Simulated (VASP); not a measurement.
Computed with HSE06 screened hybrid, VASP's PBE PAW potentials (set 64) (plane waves; VASP).

VASP input:

**POSCAR**
```
C63
7.1465550
  1.0000000222   0.0000000000   0.0000000000
  0.0000000000   1.0000000222   0.0000000000
  0.0000000000   0.0000000000   1.0000000222
C
63
Cart
  0.4996216457   0.9998838783   0.9998125570
  0.6260935972   0.1235898113   0.1235837886
  0.7496807519   0.2497799592   0.9992962452
  0.8758049263   0.3733089929   0.1236414323
  0.7495917873   0.9992684479   0.2498183999
  0.8757650241   0.1236513107   0.3732816929
  0.0000593494   0.9993597398   0.9993370611
  0.1252907028   0.1243913194   0.1243162252
  0.2502613507   0.2493633495   0.9999386767
  0.3751262309   0.3753227697   0.1247087741
  0.4999324168   0.4995087293   0.9994048035
  0.6240508234   0.6243088083   0.1246842534
  0.7500463127   0.7491338194   0.9999896226
  0.8750432111   0.8740758466   0.1244033209
  0.2501861744   0.0000289448   0.2492909015
  0.3751144245   0.1247170185   0.3753173626
  0.4988837495   0.2526007305   0.2525929507
  0.6339211420   0.3653996019   0.3654903669
  0.7467640334   0.5005350044   0.2526450397
  0.8746892860   0.6243124919   0.3754194163
  0.4999315526   0.9994222962   0.4994758996
  0.6241455750   0.1247122972   0.6243423372
  0.7468424929   0.2526446534   0.5005724122
  0.8747821802   0.3753614617   0.6243853240
  0.7500926467   0.9999992812   0.7491746607
  0.8751323607   0.1243741615   0.8740989855
  0.9995763328   0.4997685179   0.9998506865
  0.1238392688   0.6243193496   0.1227329828
  0.2501671545   0.7492352134   0.9986354403
  0.3750643151   0.8756331880   0.1226768695
  0.0000924619   0.2498148429   0.2497873210
  0.1257255485   0.3751608998   0.3751434546
  0.2502590712   0.5008121640   0.2497649663
  0.3646401126   0.6348157658   0.3611575849
  0.4986055130   0.7492544619   0.2497108477
  0.6241976723   0.8737402425   0.3751637744
  0.9995619677   0.9999252504   0.4996905472
  0.1239355838   0.1228356659   0.6242587223
  0.2503655908   0.2499107707   0.5007338141
  0.3648970756   0.3613654212   0.6346908842
  0.6382018298   0.6347275030   0.6348411371
  0.7495713680   0.7491497937   0.5007779699
  0.8766593217   0.8756143160   0.6242675104
  0.2502494336   0.9986904914   0.7491424037
  0.3751410875   0.1228078444   0.8755075004
  0.4987477818   0.2498838932   0.7491414150
  0.6243192870   0.3751453806   0.8737753665
  0.7497092873   0.5007945629   0.7492516793
  0.8766687027   0.6242633323   0.8755871847
  0.9993985192   0.7491737420   0.2494256797
  0.1246046867   0.8748230015   0.3733304962
  0.0000970380   0.4995174334   0.4995308935
  0.1262578927   0.6234663750   0.6234400252
  0.2518006522   0.7477222686   0.4990267790
  0.3760169636   0.8732816731   0.6234575344
  0.9995208901   0.2494312319   0.7491821731
  0.1247215187   0.3733991500   0.8747534087
  0.2518731110   0.4991212480   0.7476649934
  0.3759648417   0.6235087560   0.8732943864
  0.5004486462   0.7477295123   0.7477496159
  0.6260570966   0.8747903305   0.8747907502
  0.0008099464   0.7492181052   0.7491664236
  0.1256933815   0.8737473418   0.8736750564
```

**KPOINTS**
```
K-points
0
Gamma
  1 1 1
```

### INCAR
```
SYSTEM=C63
PREC=Normal; ENCUT=400; LREAL=Auto
LASPH=.TRUE.; ISYM=0
EDIFF=1E-5; NELM=50; NELMIN=4
ALGO=Normal
ISMEAR=0; SIGMA=0.05
GGA=PE; LHFCALC=.TRUE.; AEXX=0.25
HFSCREEN=0.2; PRECFOCK=Fast
ISPIN=2; MAGMOM=63*0.0317; NUPDOWN=2
ISIF=0
LWAVE=.FALSE.; LCHARG=.FALSE.; LORBIT=10
```

POTCAR, in this order: C (PBE.64 set). Program: vasp_gam. Read from the step before: WAVECAR.

The supercell is sampled at Γ alone, which is coarse: total energies, pressure and levels can be off, energies of defects by several tenths of an eV.

Question: Estimate the energy per atom (σ→0) and largest force.

Answer: 
| Property | Value |
|---|---|
| energy per atom (σ→0) | -10.395 eV/atom |
| largest force | 0.206 eV/Å |

**OSZICAR**
```
...
DAV:   3    -0.654883497138E+03    0.98900E-02   -0.48592E-02   712   0.451E-01    0.132E+00
DAV:   4    -0.654881382288E+03    0.21149E-02   -0.13777E-02   728   0.220E-01    0.716E-01
DAV:   5    -0.654880740913E+03    0.64137E-03   -0.44720E-03   706   0.130E-01    0.385E-01
DAV:   6    -0.654880649392E+03    0.91520E-04   -0.15632E-03   714   0.728E-02    0.205E-01
DAV:   7    -0.654880624878E+03    0.24514E-04   -0.43243E-04   706   0.337E-02    0.114E-01
DAV:   8    -0.654880618075E+03    0.68030E-05   -0.15539E-04   648   0.198E-02    0.631E-02
DAV:   9    -0.654880617434E+03    0.64088E-06   -0.53323E-05   498   0.122E-02
   1 F= -.65488062E+03 E0= -.65488062E+03  d E =-.741742E-11  mag=     2.0000
```

The cell is a supercell with a defect, built from C (diamond): vac_C. The cell's shape comes from a PBE relaxation. The vacancy is neutral, and NUPDOWN holds the cell at 2 μB (a triplet), whereas the neutral vacancy's true ground state is a singlet that a single determinant can't describe well.
